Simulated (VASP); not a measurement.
Calculation: PBE GGA, VASP's PBE PAW potentials (set 64) (plane waves; VASP 6.6.1).

Input for VASP

KPOINTS:
```
Automatic mesh
0
Gamma
4 5 1
0 0 0
```

INCAR:
```
SYSTEM=CuI(110) slab
PREC=Normal; ENCUT=400; LREAL=.FALSE.
LASPH=.TRUE.
EDIFF=1E-6; NELM=100; NELMIN=4
ALGO=Normal; LMAXMIX=4
ISMEAR=0; SIGMA=0.05
GGA=PE
LWAVE=.FALSE.; LCHARG=.FALSE.; LORBIT=11
LVHAR=.TRUE.
DIPOL=0.5 0.5 0.5
LDIPOL=.TRUE.; IDIPOL=3
```

POSCAR:
```
CuI(110) slab
1
    6.0772797817     0.0000000000     0.0000000000
    0.0000000000     4.2972857185     0.0000000000
    0.0000000000     0.0000000000    27.9594929777
Cu I
6 6
Direct
  0.9348693402   0.0000000000   0.6719795184
  0.5297993023   0.5000000000   0.6207438358
  0.0089670740   0.0000000000   0.5400307270
  0.5089670740   0.5000000000   0.4599692730
  0.0297993023   0.0000000000   0.3792561642
  0.4348693402   0.5000000000   0.3280204816
  0.2680831712   0.0000000000   0.6157051398
  0.7516256850   0.5000000000   0.6995932678
  0.2566554272   0.0000000000   0.4607673246
  0.7566554272   0.5000000000   0.5392326754
  0.2516256850   0.0000000000   0.3004067322
  0.7680831712   0.5000000000   0.3842948602
```

POTCAR, in this order: Cu I (PBE.64 set). Program: vasp_std. Read from the step before: WAVECAR.

Output of the run:

File OUTCAR:
```
 ion  position               nearest neighbor table
   1  0.935  0.000  0.672-   8 2.54   8 2.54   7 2.56
   2  0.530  0.500  0.621-   8 2.58  10 2.66   7 2.68   7 2.68
   3  0.009  0.000  0.540-   7 2.64  10 2.64  10 2.64   9 2.68
   4  0.509  0.500  0.460-  12 2.64   9 2.64   9 2.64  10 2.68
   5  0.030  0.000  0.379-  11 2.58   9 2.66  12 2.68  12 2.68
   6  0.435  0.500  0.328-  11 2.54  11 2.54  12 2.56
   7  0.268  0.000  0.616-   1 2.56   3 2.64   2 2.68   2 2.68
   8  0.752  0.500  0.700-   1 2.54   1 2.54   2 2.58
   9  0.257  0.000  0.461-   4 2.64   4 2.64   5 2.66   3 2.68
  10  0.757  0.500  0.539-   3 2.64   3 2.64   2 2.66   4 2.68
  11  0.252  0.000  0.300-   6 2.54   6 2.54   5 2.58
  12  0.768  0.500  0.384-   6 2.56   4 2.64   5 2.68   5 2.68
  LATTYP: Found a simple orthorhombic cell.
 ALAT       =     4.2972857185
 B/A-ratio  =     1.4142135710
 C/A-ratio  =     6.5063146389
 Subroutine PRICEL returns:
 Original cell was already a primitive cell.
 Subroutine GETGRP returns: Found  4 space group operations
The static configuration has the point symmetry C_1h.
 The point group associated with its full space group is C_2v.
The dynamic configuration has the point symmetry C_1h.
 Subroutine INISYM returns: Found  4 space group operations
 Subroutine IBZKPT returns following result:
 Found      9 irreducible k-points:

 Following reciprocal coordinates:
            Coordinates               Weight
  0.000000  0.000000  0.000000      1.000000
  0.250000  0.000000  0.000000      2.000000
  0.500000  0.000000  0.000000      1.000000
  0.000000  0.200000  0.000000      2.000000
  0.250000  0.200000  0.000000      4.000000
  0.500000  0.200000  0.000000      2.000000
  0.000000  0.400000  0.000000      2.000000
  0.250000  0.400000  0.000000      4.000000
  0.500000  0.400000  0.000000      2.000000
   k-points           NKPTS =      9   k-points in BZ     NKDIM =      9   number of bands    NBANDS=     64
   number of dos      NEDOS =    301   number of ions     NIONS =     12
   total plane-waves  NPLWV = 100800
   dimension x,y,z NGX =    30 NGY =   24 NGZ =  140
   dimension x,y,z NGXF=    60 NGYF=   48 NGZF=  280
   ions per type =               6   6
   PREC   = normal    normal or accurate (medium, high low for compatibility)
   ISTART =      1    job   : 0-new  1-cont  2-samecut
   ICHARG =      0    charge: 1-file 2-atom 10-const
   ISPIN  =      1    spin polarized calculation?
   LNONCOLLINEAR =      F non collinear calculations
   LSORBIT =      F    spin-orbit coupling
   INIWAV =      1    electr: 0-lowe 1-rand  2-diag
   ENCUT  =  400.0 eV  29.40 Ry    5.42 a.u.   9.91  7.01 45.59*2*pi/ulx,y,z
   NELM   =    100;   NELMIN=  4; NELMDL=  0     # of ELM steps
   EDIFF  = 0.1E-05   stopping-criterion for ELM
   LREAL  =      F    real-space projection
   NLSPLINE    = F    spline interpolate recip. space projectors
   LMAXMIX     =    4 max onsite mixed and CHGCAR
   VOSKOWN=      0    Vosko Wilk Nusair interpolation
   EDIFFG = 0.1E-04   stopping-criterion for IOM
   NSW    =      0    number of steps for IOM
   NBLOCK =      1;   KBLOCK =      1    inner block; outer block
   IBRION =     -1    ionic relax: 0-MD 1-quasi-New 2-CG
   NFREE  =      0    steps in history (QN), initial steepest desc. (CG)
   ISIF   =      2    stress and relaxation
   ISYM   =      2    0-nonsym 1-usesym 2-fastsym
   TEIN   =    0.0    initial temperature
   TEBEG  =    0.0;   TEEND  =   0.0 temperature during run
   SMASS  =  -3.00    Nose mass-parameter (am)
   PSTRESS=    0.0 pullay stress
   NELECT =     108.0000    total number of electrons
   EFERMI =   0.00;   METHOD = LEGACY
   ISMEAR =     0;   SIGMA  =   0.05  broadening in eV -4-tet -1-fermi 0-gaus
   IALGO  =     38    algorithm
   LDIAG  =      T    sub-space diagonalisation (order eigenvalues)
   IMIX   =      4    mixing-type and parameters
...
```

File OSZICAR:
```
       N       E                     dE             d eps       ncg     rms          rms(c)
DAV:   1    -0.331023264247E+02   -0.33102E+02   -0.72250E-05  1960   0.166E-01    0.126E-02
DAV:   2    -0.331023223859E+02    0.40388E-05   -0.28662E-05  1728   0.105E-01    0.909E-03
DAV:   3    -0.331023208372E+02    0.15487E-05   -0.49266E-06  1272   0.250E-02    0.749E-03
DAV:   4    -0.331023196220E+02    0.12153E-05   -0.26826E-06  1048   0.265E-02    0.408E-03
DAV:   5    -0.331023195153E+02    0.10673E-06   -0.30148E-06  1048   0.307E-02
   1 F= -.33102320E+02 E0= -.33102320E+02  d E =-.871000E-11
```

OUTCAR:
```
------------------------ aborting loop because EDIFF is reached ----------------------------------------
  FORCE on cell =-STRESS in cart. coord.  units (eV):
  Direction    XX          YY          ZZ          XY          YZ          ZX
  --------------------------------------------------------------------------------------
  Total       -1.3623964     -0.8533635     -1.4885642      0.0000000      0.0000000      0.0000000
  in kB       -2.9893813     -1.8724571     -3.2662198      0.0000000      0.0000000      0.0000000
  external PRESSURE =      -2.7093527 kB  Pullay stress =       0.0000000 kB
  volume of cell :      730.18
      direct lattice vectors                 reciprocal lattice vectors
     6.077279782  0.000000000  0.000000000     0.164547303  0.000000000  0.000000000
     0.000000000  4.297285719  0.000000000     0.000000000  0.232705030  0.000000000
     0.000000000  0.000000000 27.959492978     0.000000000  0.000000000  0.035766028
 POSITION                                       TOTAL-FORCE (eV/Angst)
 -----------------------------------------------------------------------------------
      5.68146      0.00000     18.78821         0.017133      0.000000     -0.097780
      3.21974      2.14864     17.35568        -0.026691      0.000000     -0.064401
      0.05450      0.00000     15.09899         0.015481      0.000000     -0.050553
      3.09314      2.14864     12.86051         0.015481      0.000000      0.050553
      0.18110      0.00000     10.60381        -0.026691      0.000000      0.064401
      2.64282      2.14864      9.17129         0.017133      0.000000      0.097780
      1.62922      0.00000     17.21480        -0.043681      0.000000      0.008975
      4.56784      2.14864     19.56027         0.025325      0.000000      0.032895
      1.55977      0.00000     12.88282         0.012433      0.000000     -0.001302
      4.59841      2.14864     15.07667         0.012433      0.000000      0.001302
      1.52920      0.00000      8.39922         0.025325      0.000000     -0.032895
      4.66786      2.14864     10.74469        -0.043681      0.000000     -0.008975
 -----------------------------------------------------------------------------------
    total drift:                                0.016747      0.000000     -0.000081
  FREE ENERGIE OF THE ION-ELECTRON SYSTEM (eV)
  ---------------------------------------------------
  free  energy   TOTEN  =       -33.1023195153 eV

  energy  without entropy=      -33.1023195153  energy(sigma->0) =      -33.10231952

 total charge

# of ion       s       p       d       tot
------------------------------------------
    1        0.348   0.241   9.332   9.921
    2        0.319   0.247   9.333   9.898
    3        0.318   0.247   9.334   9.899
    4        0.318   0.247   9.334   9.899
    5        0.319   0.247   9.333   9.898
    6        0.348   0.241   9.332   9.921
    7        1.493   2.758   0.051   4.302
    8        1.496   2.770   0.045   4.310
    9        1.494   2.755   0.049   4.297
   10        1.494   2.755   0.049   4.297
   11        1.496   2.770   0.045   4.310
   12        1.493   2.758   0.051   4.302
--------------------------------------------------
tot         10.935  18.034  56.286  85.255
```
(Selected blocks of OUTCAR.)

**OUTCAR**
```
 val. band max:       -0.5179612481   @ k =   0.0000   0.0000   0.0000

 cond. band min:       0.9325530931   @ k =   0.0000   0.0000   0.0000


 Fermi energy:        -0.3005749583

 k-point     1 :       0.0000    0.0000    0.0000
  band No.  band energies     occupation
      1     -14.3360      2.00000
      2     -14.1742      2.00000
      3     -13.9226      2.00000
      4     -13.7523      2.00000
      5     -13.6877      2.00000
      6     -13.6770      2.00000
      7      -5.8632      2.00000
      8      -5.6262      2.00000
      9      -5.1769      2.00000
     10      -5.0674      2.00000
     11      -4.6841      2.00000
     12      -4.6285      2.00000
     13      -4.4641      2.00000
     14      -4.2607      2.00000
     15      -4.2599      2.00000
     16      -4.2375      2.00000
     17      -4.1912      2.00000
     18      -4.1061      2.00000
     19      -4.1061      2.00000
     20      -4.0659      2.00000
     21      -4.0541      2.00000
     22      -4.0160      2.00000
     23      -3.9311      2.00000
     24      -3.9107      2.00000
     25      -2.3933      2.00000
     26      -2.3686      2.00000
     27      -2.3563      2.00000
     28      -2.3436      2.00000
     29      -2.2933      2.00000
     30      -2.2811      2.00000
     31      -2.2695      2.00000
     32      -2.2547      2.00000
     33      -2.2443      2.00000
     34      -2.2305      2.00000
     35      -2.2142      2.00000
     36      -2.2070      2.00000
     37      -2.1722      2.00000
     38      -2.1532      2.00000
     39      -2.0541      2.00000
     40      -2.0255      2.00000
     41      -1.9341      2.00000
     42      -1.8894      2.00000
     43      -1.8749      2.00000
     44      -1.8590      2.00000
     45      -1.8409      2.00000
     46      -1.7411      2.00000
     47      -1.3787      2.00000
     48      -1.3436      2.00000
     49      -1.2681      2.00000
     50      -0.9071      2.00000
     51      -0.8357      2.00000
...
```

The run did not end as a converged relaxation.  Unless said otherwise, spin-orbit coupling is left out, though it shifts the bands of the heavy elements here.

The cell is a thin slab with vacuum, built from CuI (zinc blende): (110) face.
